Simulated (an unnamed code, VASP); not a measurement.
YZrF2 in VASP and in the unnamed code

The input INCAR:

```
PREC     = Accurate       # precision mode
ENCUT    = 600            # plane-wave cutoff, eV
EDIFF    = 1E-6           # SCF threshold, eV
ISMEAR   = 0              # smearing method
SIGMA    = 0.1            # smearing width, eV
LREAL    = F              # projectors in reciprocal space
LASPH    = T              # aspherical terms in the spheres
NELM     = 60             # most SCF steps
ALGO     = Normal         # electronic algorithm
ISIF     = 3              # what is computed and relaxed
LWAVE    = F              # write WAVECAR
LCHARG   = F              # write CHGCAR
GGA      = PE             # functional
IBRION   = 2              # ionic algorithm
NSW      = 90             # ionic steps
EDIFFG   = -0.04          # ionic threshold
```

File KPOINTS:

```
regular mesh
0
Gamma
  4 4 6
```

The input POSCAR:

```
YZrF2
1.0
    4.4604813600      0.0000000000      0.0000000000
    0.0000000000      4.4604813600      0.0000000000
    0.0000000000      0.0000000000      2.6276823800
Y Zr F
1 1 2
Direct
    0.5000000000      0.5000000000      0.5000000000
    0.0000000000      0.0000000000      0.0000000000
    0.5000000000      0.0000000000      0.0000000000
    0.0000000000      0.5000000000      0.0000000000
```

Input for the unnamed code:

```yaml
crystal:
  lattice:
    - [4.46048136, 0.0, 0.0]
    - [0.0, 4.46048136, 0.0]
    - [0.0, 0.0, 2.62768238]
  atoms:
    - { symbol: "Y", position: [0.5, 0.5, 0.5] }
    - { symbol: Zr, position: [0.0, 0.0, 0.0] }
    - { symbol: F, position: [0.5, 0.0, 0.0] }
    - { symbol: F, position: [0.0, 0.5, 0.0] }
basis:
  ecutwfc: 420
kpoints:
  mp_grid: { grid: [4, 4, 6] }
hamiltonian:
  xc: pbe
scf:
  occupations: { method: gaussian, width: 0.1 }
  lower_state_search: "off"
output:
  forces: true
  stress: true
  eigenvalues: true
relax:
  adjacent_minimum: "off"
  f_tol: 0.04
  max_steps: 70
  cell: { stress_tol: 0.4 }
```

Alike in both runs: task relaxation of cell and atoms; functional PBE; k mesh 4 × 4 × 6; occupations gaussian, width 0.1 eV; no spin polarisation.

|  | VASP | unnamed code |
| --- | --- | --- |
| version | VASP 6.6.1 | unnamed code |
| potentials or method | VASP PAW PBE potentials, release 64 (Y_sv, Zr_sv, F) | scalar-relativistic, plane waves, PAW |
| plane-wave cutoff (eV) | 600 | 420 |
| valence electrons in the cell | 37 | 37 |

```tsv
	VASP	unnamed code	unnamed code less VASP
gap on the k mesh at the Fermi level, each at its own relaxed structure (eV)	none	none	-
relaxed volume (Å³/atom)	16.71	17.06	+0.355
relaxed cell length with the largest relative difference (Å)	3.266	3.353	+0.0872
energy change over the relaxation (meV/atom)	-355	-372	-17.6
```

A gap of «none» marks a metal or a gap that the smearing closes.

Caveats: the k mesh is coarse (spacing up to 0.40 Å⁻¹), so the values aren't converged; the volume moved by over 15 % (VASP); an odd number of electrons without spin polarisation forces a metal; a magnetic or distorted state may lie lower.

How long it took:

|  | VASP | unnamed code |
| --- | --- | --- |
| wall time | not given | 29 s |
| run on | 1 core | 1 thread |
| processor | AMD EPYC 9R45 (Zen 5) | Arm Neoverse V1 |
| launch command | `mpirun -np 1 vasp_std > vasp.out` | `dft run input.yaml --threads 1 --pin off --max-ram 2048MiB --backend cpu --events-out ev --progress --plain --runs-dir out` |

Each time is that of a single run on a shared host, so it is rough. The unnamed code's time covers its whole relaxation, of 12 steps. The unnamed code was a development build.
